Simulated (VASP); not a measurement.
# TiGe (Fm-3m) in VASP: further runs, part 2 of 3

VASP 6.6.1. Earlier steps stand in the parts before.

## (3) Single point, PBE

This run uses another cell than the first one, of 17.51 Å³/atom, 1.020 times its volume.

INCAR

```
PREC = Accurate ; ENCUT = 500
EDIFF = 1E-6 ; ISMEAR = 0
SIGMA = 0.1 ; LREAL = False
LASPH = True ; NELM = 120
ALGO = Normal ; ISIF = 2
LWAVE = False ; LCHARG = False
GGA = PE ; NBANDS = 20
GGA_COMPAT = False
```

KPOINTS

```
Automatic mesh
0
Gamma
  6 6 6
```

POSCAR

```
TiGe
1.0
    0.0000000000      2.5965472319      2.5965472319
    2.5965472319      0.0000000000      2.5965472319
    2.5965472319      2.5965472319      0.0000000000
Ti Ge
1 1
Direct
    0.0000000000      0.0000000000      0.0000000000
    0.5000000000      0.5000000000      0.5000000000
```

Potentials or basis: VASP PAW PBE potentials, release 64 (Ti_sv, Ge_d).

The run is started by

```console
> cat potpaw_PBE.64/Ti_sv/POTCAR potpaw_PBE.64/Ge_d/POTCAR > POTCAR
> mpirun -np 1 vasp_std > vasp.out
```

OUTCAR:

```text
PREC = Accurate
   ENCUT = 500
   EDIFF = 1E-6
   ISMEAR = 0
   LREAL = False
   LASPH = True
   NELM = 120
   ISIF = 2
   GGA = PE

 ion  position               nearest neighbor table
   1  0.000  0.000  0.000-   2 2.60   2 2.60   2 2.60   2 2.60   2 2.60   2 2.60
   2  0.500  0.500  0.500-   1 2.60   1 2.60   1 2.60   1 2.60   1 2.60   1 2.60

  LATTYP: Found a face centered cubic cell.
 ALAT       =     5.1930944638

  Lattice vectors:

 A1 = (   0.0000000000,   2.5965472319,   2.5965472319)
 A2 = (   2.5965472319,   0.0000000000,   2.5965472319)
 A3 = (   2.5965472319,   2.5965472319,   0.0000000000)

Analysis of symmetry for initial positions (statically):
=====================================================================
 Subroutine PRICEL returns:
 Original cell was already a primitive cell.

 Routine SETGRP: Setting up the symmetry group for a
 face centered cubic supercell.

 Subroutine GETGRP returns: Found 48 space group operations
 (whereof 48 operations were pure point group operations)
 out of a pool of 48 trial point group operations.

The static configuration has the point symmetry O_h .

Analysis of symmetry for dynamics (positions and initial velocities):
=====================================================================
 Subroutine PRICEL returns:
 Original cell was already a primitive cell.

 Routine SETGRP: Setting up the symmetry group for a
 face centered cubic supercell.

 Subroutine GETGRP returns: Found 48 space group operations
 (whereof 48 operations were pure point group operations)
 out of a pool of 48 trial point group operations.

The dynamic configuration has the point symmetry O_h .

 Subroutine INISYM returns: Found 48 space group operations
 (whereof 48 operations are pure point group operations),
 and found     1 'primitive' translations

----------------------------------------------------------------------------------------

                                     Primitive cell

  volume of cell :      35.0121

  direct lattice vectors                    reciprocal lattice vectors
     0.000000000  2.596547232  2.596547232    -0.192563414  0.192563414  0.192563414
     2.596547232  0.000000000  2.596547232     0.192563414 -0.192563414  0.192563414
     2.596547232  2.596547232  0.000000000     0.192563414  0.192563414 -0.192563414

  length of vectors
     3.672072311  3.672072311  3.672072311     0.333529617  0.333529617  0.333529617

  position of ions in fractional coordinates (direct lattice)
     0.000000000  0.000000000  0.000000000
     0.500000000  0.500000000  0.500000000

  ion indices of the primitive-cell ions
   primitive index   ion index
                 1           1
                 2           2

----------------------------------------------------------------------------------------

 KPOINTS: Automatic mesh

Automatic generation of k-mesh.
 Grid dimensions read from file:
 generate k-points for:    6    6    6

 Generating k-lattice:

  Cartesian coordinates                     Fractional coordinates (reciprocal lattice)
    -0.032093902  0.032093902  0.032093902     0.166666667  0.000000000  0.000000000
     0.032093902 -0.032093902  0.032093902     0.000000000  0.166666667  0.000000000
     0.032093902  0.032093902 -0.032093902     0.000000000  0.000000000  0.166666667

  Length of vectors
     0.055588270  0.055588270  0.055588270

  Shift w.r.t. Gamma in fractional coordinates (k-lattice)
     0.000000000  0.000000000  0.000000000

 Subroutine IBZKPT returns following result:
 ===========================================

 Found     16 irreducible k-points:

 Following reciprocal coordinates:
            Coordinates               Weight
  0.000000  0.000000  0.000000      1.000000
  0.166667  0.000000  0.000000      8.000000
  0.333333  0.000000  0.000000      8.000000
  0.500000  0.000000  0.000000      4.000000
  0.166667  0.166667  0.000000      6.000000
  0.333333  0.166667  0.000000     24.000000
[... 8 lines left out ...]
 -0.333333  0.333333  0.166667     24.000000
 -0.333333  0.500000  0.166667     12.000000
   k-points           NKPTS =     16   k-points in BZ     NKDIM =     16   number of bands    NBANDS=     20
   number of dos      NEDOS =    301   number of ions     NIONS =      2
   total plane-waves  NPLWV =  21952
   dimension x,y,z NGX =    28 NGY =   28 NGZ =   28
   dimension x,y,z NGXF=    56 NGYF=   56 NGZF=   56
   ions per type =               1   1
   NGX,Y,Z   is equivalent  to a cutoff of  12.68, 12.68, 12.68 a.u.
   NGXF,Y,Z  is equivalent  to a cutoff of  25.35, 25.35, 25.35 a.u.
 SYSTEM =  unknown system
   PREC   = accura    normal or accurate (medium, high low for compatibility)
   ISTART =      0    job   : 0-new  1-cont  2-samecut
   ICHARG =      2    charge: 1-file 2-atom 10-const
   ISPIN  =      1    spin polarized calculation?
   LNONCOLLINEAR =      F non collinear calculations
   LSORBIT =      F    spin-orbit coupling
   LASPH  =      T    aspherical Exc in radial PAW
   ENCUT  =  500.0 eV  36.75 Ry    6.06 a.u.   6.70  6.70  6.70*2*pi/ulx,y,z
   NELM   =    120;   NELMIN=  2; NELMDL= -5     # of ELM steps
   EDIFF  = 0.1E-05   stopping-criterion for ELM
   LREAL  =      F    real-space projection
   EDIFFG = 0.1E-04   stopping-criterion for IOM
   NSW    =      0    number of steps for IOM
   IBRION =     -1    ionic relax: 0-MD 1-quasi-New 2-CG
   NFREE  =      0    steps in history (QN), initial steepest desc. (CG)
   ISIF   =      2    stress and relaxation
   ISYM   =      2    0-nonsym 1-usesym 2-fastsym
   POTIM  = 0.5000    time-step for ionic-motion
   TEBEG  =    0.0;   TEEND  =   0.0 temperature during run
   PSTRESS=    0.0 pullay stress
   NELECT =      26.0000    total number of electrons
   NUPDOWN=      -1.0000    fix difference up-down
   EMIN   =  10.00;   EMAX   =-10.00  energy-range for DOS
   EFERMI =   0.00;   METHOD = LEGACY
   ISMEAR =     0;   SIGMA  =   0.10  broadening in eV -4-tet -1-fermi 0-gaus
   EFERMI_NEDOS =   21; number of points for ismear=-14 and -15
   IALGO  =     38    algorithm
   IMIX   =      4    mixing-type and parameters
     AMIX     =   0.40;   BMIX     =  1.00
     AMIX_MAG =   1.60;   BMIX_MAG =  1.00
  volume/ion in A,a.u.               =      17.51       118.14
  Fermi-wavevector in a.u.,A,eV,Ry     =   1.482494  2.801508 29.902743  2.197790
  Thomas-Fermi vector in A             =   2.596273
   LORBIT       =      0    0 simple, 1 ext, 2 COOP (PROOUT), +10 PAW based schemes
   GGA     = PE    functional components
   LHFCALC =     F    Hartree Fock is set to
   AEXX    =    0.0000 exact exchange contribution
   IVDW    =     0    specifies the selected vdW correction
   LEPSILON=     F    determine dielectric tensor
   LRPA    =     F    only Hartree local field effects (RPA)
 non-spin polarized calculation
 Gauss-broadening in eV      SIGMA  =   0.10
  energy-cutoff  :      500.00
  volume of cell :       35.01
 maximum number of plane-waves:       911
   NGX = 13   NGY = 13   NGZ = 13

 number of electron      26.0000007 magnetization

 Free energy of the ion-electron system (eV)
  ---------------------------------------------------
  ext. energy  EPLUGINS =         0.00000000
  ---------------------------------------------------
  free energy    TOTEN  =       -13.28956561 eV

  energy without entropy =      -13.28453397  energy(sigma->0) =      -13.28704979

 E-fermi :   7.5556     XC(G=0): -11.4680

 val. band max:        7.5142275357   @ k =   0.3333   0.3333   0.0000
 cond. band min:       7.7256016663   @ k =   0.0000   0.0000   0.0000
 fundamental gap:      0.2113741306
 Fermi energy:         7.5556414096

 k-point     1 :       0.0000    0.0000    0.0000
  band No.  band energies     occupation
      1     -49.5106      2.00000
      2     -25.7550      2.00000
      3     -25.7550      2.00000
      4     -25.7550      2.00000
      5     -16.2861      2.00000
      6     -16.2861      2.00000
[... 12 lines left out ...]
     19      16.2780      0.00000
     20      17.0704      0.00000
[... 323 lines left out ...]
 k-point    16 :      -0.3333    0.5000    0.1667
  band No.  band energies     occupation
      1     -49.5020      2.00000
      2     -25.8131      2.00000
      3     -25.7928      2.00000
      4     -25.7866      2.00000
      5     -16.2831      2.00000
      6     -16.2696      2.00000
[... 12 lines left out ...]
     19      15.7667      0.00000
     20      17.0241      0.00000

------------------------ aborting loop because EDIFF is reached ----------------------------------------

  FORCE on cell =-STRESS in cart. coord.  units (eV):
  Direction    XX          YY          ZZ          XY          YZ          ZX
  --------------------------------------------------------------------------------------
  -------------------------------------------------------------------------------------
  Total        0.0064637      0.0064637      0.0064637     -0.0000000     -0.0000000     -0.0000000
  in kB        0.2957811      0.2957811      0.2957811     -0.0000000     -0.0000000     -0.0000000
  external PRESSURE =       0.2957811 kB  Pullay stress =       0.0000000 kB

 VOLUME and BASIS-vectors are now :
 -----------------------------------------------------------------------------
  energy-cutoff  :      500.00
  volume of cell :       35.01
      direct lattice vectors                 reciprocal lattice vectors
     0.000000000  2.596547232  2.596547232    -0.192563414  0.192563414  0.192563414
     2.596547232  0.000000000  2.596547232     0.192563414 -0.192563414  0.192563414
     2.596547232  2.596547232  0.000000000     0.192563414  0.192563414 -0.192563414

 POSITION                                       TOTAL-FORCE (eV/Angst)
 -----------------------------------------------------------------------------------
      0.00000      0.00000      0.00000         0.000000      0.000000      0.000000
      2.59655      2.59655      2.59655         0.000000      0.000000      0.000000
 -----------------------------------------------------------------------------------
    total drift:                                0.000000      0.000000      0.000000

  FREE ENERGIE OF THE ION-ELECTRON SYSTEM (eV)
  ---------------------------------------------------
  free  energy   TOTEN  =       -13.2895656135 eV

  energy  without entropy=      -13.2845339723  energy(sigma->0) =      -13.28704979
```

OSZICAR:

```text
N       E                     dE             d eps       ncg     rms          rms(c)
DAV:   1     0.215068488843E+03    0.21507E+03   -0.13011E+04   720   0.285E+03
DAV:   2     0.955899325428E+01   -0.20551E+03   -0.19956E+03   644   0.584E+02
DAV:   3    -0.144283689837E+02   -0.23987E+02   -0.23733E+02   700   0.141E+02
DAV:   4    -0.156571435578E+02   -0.12288E+01   -0.12247E+01   984   0.304E+01
DAV:   5    -0.156719813013E+02   -0.14838E-01   -0.14837E-01   704   0.292E+00    0.112E+01
DAV:   6    -0.135358317631E+02    0.21361E+01   -0.11082E+01   700   0.323E+01    0.419E+00
DAV:   7    -0.133037083145E+02    0.23212E+00   -0.21945E+00   692   0.156E+01    0.229E+00
DAV:   8    -0.133105165835E+02   -0.68083E-02   -0.26393E-01   760   0.554E+00    0.115E+00
DAV:   9    -0.132890366178E+02    0.21480E-01   -0.86588E-02   696   0.304E+00    0.213E-01
DAV:  10    -0.132896151610E+02   -0.57854E-03   -0.39391E-03   844   0.817E-01    0.798E-02
DAV:  11    -0.132895717739E+02    0.43387E-04   -0.14078E-04   840   0.141E-01    0.379E-02
DAV:  12    -0.132895658486E+02    0.59252E-05   -0.19185E-05   764   0.386E-02    0.761E-03
DAV:  13    -0.132895656135E+02    0.23512E-06   -0.89590E-07   528   0.965E-03
   1 F= -.13289566E+02 E0= -.13287050E+02  d E =-.503164E-02
```

stdout:

```text
POSCAR found type information on POSCAR TiGe
 POSCAR found :  2 types and       2 ions
 scaLAPACK will be used
 LDA part: xc-table for (Slater+PW92), standard interpolation
 POSCAR, INCAR and KPOINTS ok, starting setup
 FFT: planning ... GRIDC
 FFT: planning ... GRID_SOFT
 FFT: planning ... GRID
 WAVECAR not read
 entering main loop
```

Run time: 11 s. Hardware: 1 thread of Intel Xeon Platinum 8375C at 2.90GHz (Ice Lake), shared host; peak memory 0.16 GiB.

What came out:

```yaml
Free_energy: -13.2896 eV
Pressure: 0.0 GPa
Band_gap_on_the_k_mesh: zero (band 13 reaches 7.85 eV, above the bottom of band 14 at 7.50 eV)
```

[end of part 2 of 3]
